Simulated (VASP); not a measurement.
Level of theory: LDA (Ceperley-Alder, Perdew-Zunger), VASP's LDA PAW potentials (set 64) (plane waves; VASP).

VASP ran on this input.

### KPOINTS
```
Automatic
0
Gamma
8 8 6
0 0 0
```

**POSCAR**
```
PtTe2
1.0
  2.0082945736  -3.4784678647   0.0000000000
  2.0082945736   3.4784678647   0.0000000000
  0.0000000000   0.0000000000   5.1395003898
Te Pt
2 1
Cartesian
  2.0082945736   1.1594916072   1.3439198823
  2.0082945736  -1.1594916072   3.7955805075
  0.0000000000   0.0000000000   0.0000000000
```

### INCAR
```
SYSTEM = PtTe2
PREC = Accurate
ENCUT = 400
EDIFF = 1E-6
NELM = 100
ALGO = Normal
LREAL = .FALSE.
LASPH = .TRUE.
ISMEAR = 1
SIGMA = 0.1
LMAXMIX = 6
LWAVE = .FALSE.
LCHARG = .FALSE.
IBRION = 2
ISIF = 3
NSW = 60
EDIFFG = -0.02
```

POTCAR, in this order: Te Pt (LDA.64 set). Program: vasp_std.

Output of the run:

**OUTCAR**
```
 ion  position               nearest neighbor table
   1  0.333  0.667  0.261-   3 2.68   3 2.68   3 2.68   2 3.37   2 3.37   2 3.37   2 3.55   2 3.55
                             2 3.55
   2  0.667  0.333  0.739-   3 2.68   3 2.68   3 2.68   1 3.37   1 3.37   1 3.37   1 3.55   1 3.55
                             1 3.55
   3  0.000  0.000  0.000-   1 2.68   2 2.68   2 2.68   1 2.68   2 2.68   1 2.68
  LATTYP: Found a hexagonal cell.
 ALAT       =     4.0165888239
 C/A-ratio  =     1.2795684635
 Subroutine PRICEL returns:
 Original cell was already a primitive cell.
 Subroutine GETGRP returns: Found 12 space group operations
The static configuration has the point symmetry D_3d.
The dynamic configuration has the point symmetry D_3d.
 Subroutine INISYM returns: Found 12 space group operations
 Subroutine IBZKPT returns following result:
 Found     50 irreducible k-points:

 Following reciprocal coordinates:
            Coordinates               Weight
  0.000000  0.000000  0.000000      1.000000
  0.125000  0.000000  0.000000      6.000000
  0.250000  0.000000  0.000000      6.000000
  0.375000 -0.000000  0.000000      6.000000
  0.500000  0.000000  0.000000      3.000000
  0.125000  0.125000  0.000000      6.000000
  0.250000  0.125000  0.000000     12.000000
  0.375000  0.125000  0.000000     12.000000
  0.250000  0.250000  0.000000      6.000000
  0.375000  0.250000  0.000000      6.000000
  0.000000  0.000000  0.166667      2.000000
  0.125000  0.000000  0.166667      6.000000
  0.000000  0.125000  0.166667      6.000000
  0.250000  0.000000  0.166667      6.000000
  0.000000  0.250000  0.166667      6.000000
  0.375000 -0.000000  0.166667      6.000000
 -0.000000  0.375000  0.166667      6.000000
  0.500000  0.000000  0.166667      6.000000
  0.125000  0.125000  0.166667     12.000000
  0.250000  0.125000  0.166667     12.000000
 -0.125000  0.375000  0.166667     12.000000
  0.375000  0.125000  0.166667     12.000000
 -0.125000  0.500000  0.166667     12.000000
  0.250000  0.250000  0.166667     12.000000
  0.375000  0.250000  0.166667     12.000000
  0.000000  0.000000  0.333333      2.000000
  0.125000  0.000000  0.333333      6.000000
  0.000000  0.125000  0.333333      6.000000
  0.250000  0.000000  0.333333      6.000000
  0.000000  0.250000  0.333333      6.000000
  0.375000 -0.000000  0.333333      6.000000
 -0.000000  0.375000  0.333333      6.000000
  0.500000  0.000000  0.333333      6.000000
  0.125000  0.125000  0.333333     12.000000
  0.250000  0.125000  0.333333     12.000000
 -0.125000  0.375000  0.333333     12.000000
  0.375000  0.125000  0.333333     12.000000
 -0.125000  0.500000  0.333333     12.000000
  0.250000  0.250000  0.333333     12.000000
  0.375000  0.250000  0.333333     12.000000
   k-points           NKPTS =     50   k-points in BZ     NKDIM =     50   number of bands    NBANDS=     15
   number of dos      NEDOS =    301   number of ions     NIONS =      3
   total plane-waves  NPLWV =  28224
   dimension x,y,z NGX =    28 NGY =   28 NGZ =   36
   dimension x,y,z NGXF=    56 NGYF=   56 NGZF=   72
   ions per type =               2   1
   PREC   = accura    normal or accurate (medium, high low for compatibility)
   ISTART =      0    job   : 0-new  1-cont  2-samecut
   ICHARG =      2    charge: 1-file 2-atom 10-const
   ISPIN  =      1    spin polarized calculation?
   LNONCOLLINEAR =      F non collinear calculations
   LSORBIT =      F    spin-orbit coupling
   INIWAV =      1    electr: 0-lowe 1-rand  2-diag
   ENCUT  =  400.0 eV  29.40 Ry    5.42 a.u.   6.55  6.55  8.38*2*pi/ulx,y,z
   NELM   =    100;   NELMIN=  2; NELMDL= -5     # of ELM steps
...
```

OSZICAR:
```
       N       E                     dE             d eps       ncg     rms          rms(c)
DAV:   1     0.912775102996E+02    0.91278E+02   -0.80226E+03  1524   0.100E+03
DAV:   2    -0.131880642372E+02   -0.10447E+03   -0.10225E+03  1962   0.197E+02
DAV:   3    -0.168016889483E+02   -0.36136E+01   -0.35841E+01  1801   0.399E+01
DAV:   4    -0.168513007598E+02   -0.49612E-01   -0.49599E-01  2137   0.499E+00
DAV:   5    -0.168517981700E+02   -0.49741E-03   -0.49741E-03  1872   0.390E-01    0.139E+01
DAV:   6    -0.165371866607E+02    0.31461E+00   -0.24116E+00  1556   0.142E+01    0.890E+00
DAV:   7    -0.164260630743E+02    0.11112E+00   -0.61188E-01  1535   0.800E+00    0.382E+00
DAV:   8    -0.163924894674E+02    0.33574E-01   -0.79852E-02  1647   0.248E+00    0.953E-01
DAV:   9    -0.163905574329E+02    0.19320E-02   -0.90090E-03  1696   0.834E-01    0.474E-01
DAV:  10    -0.163905027058E+02    0.54727E-04   -0.13315E-03  1654   0.274E-01    0.984E-02
DAV:  11    -0.163904619207E+02    0.40785E-04   -0.23512E-04  1717   0.134E-01    0.341E-02
DAV:  12    -0.163904634573E+02   -0.15366E-05   -0.13990E-05  1696   0.267E-02    0.331E-02
DAV:  13    -0.163904622891E+02    0.11682E-05   -0.19701E-06  1178   0.103E-02    0.796E-03
DAV:  14    -0.163904617417E+02    0.54738E-06   -0.23266E-06   910   0.137E-02
   1 F= -.16390462E+02 E0= -.16390783E+02  d E =-.163905E+02
       N       E                     dE             d eps       ncg     rms          rms(c)
DAV:   1    -0.163965705077E+02   -0.61082E-02   -0.16511E-01  1528   0.309E+00    0.449E-01
DAV:   2    -0.163931015971E+02    0.34689E-02   -0.23968E-02  1535   0.153E+00    0.280E-01
DAV:   3    -0.163923160106E+02    0.78559E-03   -0.20731E-03  1647   0.471E-01    0.825E-02
DAV:   4    -0.163921317909E+02    0.18422E-03   -0.90116E-04  1682   0.177E-01    0.710E-02
DAV:   5    -0.163921217973E+02    0.99936E-05   -0.53109E-05  1780   0.639E-02    0.790E-02
DAV:   6    -0.163921222975E+02   -0.50022E-06   -0.32713E-06  1596   0.149E-02
   2 F= -.16392122E+02 E0= -.16392418E+02  d E =-.166056E-02
       N       E                     dE             d eps       ncg     rms          rms(c)
DAV:   1    -0.164186672318E+02   -0.26545E-01   -0.94139E-01  1521   0.738E+00    0.107E+00
DAV:   2    -0.163989732501E+02    0.19694E-01   -0.14190E-01  1535   0.367E+00    0.684E-01
DAV:   3    -0.163942242171E+02    0.47490E-02   -0.12630E-02  1640   0.117E+00    0.197E-01
DAV:   4    -0.163931847293E+02    0.10395E-02   -0.52589E-03  1689   0.430E-01    0.172E-01
DAV:   5    -0.163931228312E+02    0.61898E-04   -0.31022E-04  1787   0.155E-01    0.192E-01
DAV:   6    -0.163931262570E+02   -0.34258E-05   -0.18425E-05  1661   0.353E-02    0.109E-01
DAV:   7    -0.163931101610E+02    0.16096E-04   -0.49323E-05  1535   0.596E-02    0.127E-02
DAV:   8    -0.163931103706E+02   -0.20953E-06   -0.41573E-06  1598   0.143E-02
   3 F= -.16393110E+02 E0= -.16393235E+02  d E =-.264863E-02
       N       E                     dE             d eps       ncg     rms          rms(c)
DAV:   1    -0.163947237317E+02   -0.16136E-02   -0.54280E-02  1514   0.178E+00    0.255E-01
DAV:   2    -0.163935862769E+02    0.11375E-02   -0.78319E-03  1535   0.876E-01    0.165E-01
DAV:   3    -0.163933294903E+02    0.25679E-03   -0.69131E-04  1633   0.270E-01    0.478E-02
DAV:   4    -0.163932678191E+02    0.61671E-04   -0.28243E-04  1682   0.990E-02    0.407E-02
DAV:   5    -0.163932648821E+02    0.29369E-05   -0.17297E-05  1787   0.359E-02    0.450E-02
DAV:   6    -0.163932650323E+02   -0.15015E-06   -0.10499E-06   841   0.893E-03
   4 F= -.16393265E+02 E0= -.16393442E+02  d E =-.280329E-02
       N       E                     dE             d eps       ncg     rms          rms(c)
DAV:   1    -0.163947480555E+02   -0.14832E-02   -0.98113E-02  1598   0.223E+00    0.331E-01
DAV:   2    -0.163939313280E+02    0.81673E-03   -0.66879E-03  1703   0.724E-01    0.143E-01
DAV:   3    -0.163936517307E+02    0.27960E-03   -0.81070E-04  1682   0.272E-01    0.107E-01
DAV:   4    -0.163935830884E+02    0.68642E-04   -0.15726E-04  1717   0.928E-02    0.391E-02
DAV:   5    -0.163935669354E+02    0.16153E-04   -0.37637E-05  1759   0.436E-02    0.192E-02
DAV:   6    -0.163935666025E+02    0.33296E-06   -0.54311E-06  1556   0.180E-02
   5 F= -.16393567E+02 E0= -.16393672E+02  d E =-.301570E-03
       N       E                     dE             d eps       ncg     rms          rms(c)
DAV:   1    -0.163938050619E+02   -0.23813E-03   -0.11569E-02  1591   0.768E-01    0.110E-01
DAV:   2    -0.163937085687E+02    0.96493E-04   -0.76935E-04  1710   0.245E-01    0.487E-02
DAV:   3    -0.163936760548E+02    0.32514E-04   -0.90997E-05  1668   0.911E-02    0.381E-02
DAV:   4    -0.163936679438E+02    0.81110E-05   -0.18268E-05  1731   0.315E-02    0.135E-02
DAV:   5    -0.163936660207E+02    0.19231E-05   -0.43361E-06  1542   0.148E-02    0.620E-03
DAV:   6    -0.163936659829E+02    0.37879E-07   -0.58184E-07   750   0.603E-03
   6 F= -.16393666E+02 E0= -.16393797E+02  d E =-.400951E-03
       N       E                     dE             d eps       ncg     rms          rms(c)
DAV:   1    -0.163936662664E+02   -0.24568E-06   -0.17545E-05  1605   0.303E-02    0.396E-03
DAV:   2    -0.163936661098E+02    0.15665E-06   -0.10080E-06   757   0.913E-03
   7 F= -.16393666E+02 E0= -.16393796E+02  d E =-.401077E-03
       N       E                     dE             d eps       ncg     rms          rms(c)
DAV:   1    -0.163937466405E+02   -0.80374E-04   -0.14459E-03  1521   0.276E-01    0.239E-02
DAV:   2    -0.163937305410E+02    0.16099E-04   -0.49049E-05  1815   0.520E-02    0.117E-02
DAV:   3    -0.163937264670E+02    0.40740E-05   -0.10692E-05  1754   0.234E-02    0.705E-03
DAV:   4    -0.163937261037E+02    0.36331E-06   -0.23770E-06  1060   0.133E-02
   8 F= -.16393726E+02 E0= -.16393846E+02  d E =-.599939E-04
```

OUTCAR:
```
------------------------ aborting loop because EDIFF is reached ----------------------------------------
  FORCE on cell =-STRESS in cart. coord.  units (eV):
  Direction    XX          YY          ZZ          XY          YZ          ZX
  --------------------------------------------------------------------------------------
  Total       -0.0235389     -0.0235389      0.0339542     -0.0000000     -0.0000000      0.0000000
  in kB       -0.5302229     -0.5302228      0.7648311     -0.0000000     -0.0000000      0.0000000
  external PRESSURE =      -0.0985382 kB  Pullay stress =       0.0000000 kB
  volume of cell :       71.13
      direct lattice vectors                 reciprocal lattice vectors
     2.013504513 -3.487491742 -0.000000000     0.248323258 -0.143369515  0.000000000
     2.013504513  3.487491742  0.000000000     0.248323258  0.143369515 -0.000000000
    -0.000000000  0.000000000  5.064569377    -0.000000000 -0.000000000  0.197450153
  FREE ENERGIE OF THE ION-ELECTRON SYSTEM (eV)
  ---------------------------------------------------
  free  energy   TOTEN  =       -16.3937261037 eV

  energy  without entropy=      -16.3940860844  energy(sigma->0) =      -16.39384610

 reached required accuracy - stopping structural energy minimisation
```
(Selected blocks of OUTCAR.)

CONTCAR:
```
PtTe2
   1.00000000000000
     2.0135045132951039   -3.4874917420484906   -0.0000000000000000
     2.0135045132951039    3.4874917420484906    0.0000000000000000
    -0.0000000000000000    0.0000000000000000    5.0645693772675742
  Te              Pt
     2     1
Direct
     0.3333330000000032    0.6666669999999968    0.2640778437275511
     0.6666669999999968    0.3333330000000032    0.7359221562724489
     0.0000000000000000    0.0000000000000000    0.0000000000000000
```

The compound is PtTe2 in the 1T layered structure. This run relaxes it. Symmetry was kept, so distortions that lower it aren't found. The start is the result of an earlier pass.
